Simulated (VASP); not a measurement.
These are PBE GGA, VASP's PBE PAW potentials (set 64) (plane waves; VASP) values and carry that method's errors.

A VASP calculation is set up with these files.

**POSCAR**
```
SiNi2
1
    4.8567800000     0.0000000000     0.0000000000
    0.0000000000     3.6433490000     0.0000000000
    0.0000000000     0.0000000000     6.8998400000
Si Ni
4 8
Direct
  0.2908000000   0.2500000000   0.6133400000
  0.7092000000   0.7500000000   0.3866600000
  0.2092000000   0.7500000000   0.1133400000
  0.7908000000   0.2500000000   0.8866600000
  0.4578800000   0.2500000000   0.2927500000
  0.5421200000   0.7500000000   0.7072500000
  0.0421200000   0.7500000000   0.7927500000
  0.9578800000   0.2500000000   0.2072500000
  0.3288500000   0.2500000000   0.9395500000
  0.6711500000   0.7500000000   0.0604500000
  0.1711500000   0.7500000000   0.4395500000
  0.8288500000   0.2500000000   0.5604500000
```

### KPOINTS
```
K-points
0
G
5 6 4
0 0 0
```

**INCAR**
```
ALGO=Normal
EDIFF=1E-03
ENCUT=300
GGA=PE
ISIF=2
ISMEAR=1
LASPH=T
LCHARG=F
LMAXMIX=4
LREAL=F
LWAVE=F
NELM=100
PREC=Accurate
SIGMA=0.1
SYSTEM=SiNi2
```

POTCAR, in this order: Si Ni (PBE.64 set). Program: vasp_std.

At this cut-off the stress carries a Pulay error, which pulls relaxed volumes low.

Task: What does the run give for the energy per atom (σ→0), pressure, largest force, band gap (on the k-mesh)?

Result: 
```
Item                                                        Result
------------------------  ----------------------------------------
energy per atom (σ→0)                               -5.960 eV/atom
band gap (on the k-mesh)  none (metal, semimetal or under 0.01 eV)
pressure                                                 24.60 GPa
largest force                                           0.123 eV/Å
```

**OSZICAR**
```
...
DAV:   7    -0.714686656872E+02    0.10975E+02   -0.55485E+01  4485   0.789E+01    0.913E+00
DAV:   8    -0.726176134089E+02   -0.11489E+01   -0.88715E+00  6179   0.463E+01    0.113E+01
DAV:   9    -0.716858524534E+02    0.93176E+00   -0.39842E+00  5528   0.461E+01    0.399E+00
DAV:  10    -0.715268944649E+02    0.15896E+00   -0.59348E-01  5426   0.120E+01    0.116E+00
DAV:  11    -0.715277253622E+02   -0.83090E-03   -0.14088E-01  5084   0.275E+00    0.513E-01
DAV:  12    -0.715269414285E+02    0.78393E-03   -0.14444E-02  4368   0.116E+00    0.196E-01
DAV:  13    -0.715272555451E+02   -0.31412E-03   -0.36411E-03  3141   0.587E-01
   1 F= -.71527256E+02 E0= -.71524506E+02  d E =-.824837E-02
```

The structure comes from a computed database's SiNi2 entry; how it stands against other phases isn't given here. The cell was scaled from that entry's and is compressed, which is why the pressure is so high. It was not relaxed at this level. The run is one of a series of settings (EDIFF = 1E-03 against the base run), some of them coarse on purpose. The run is not spin-polarised, so no magnetic state was tried.
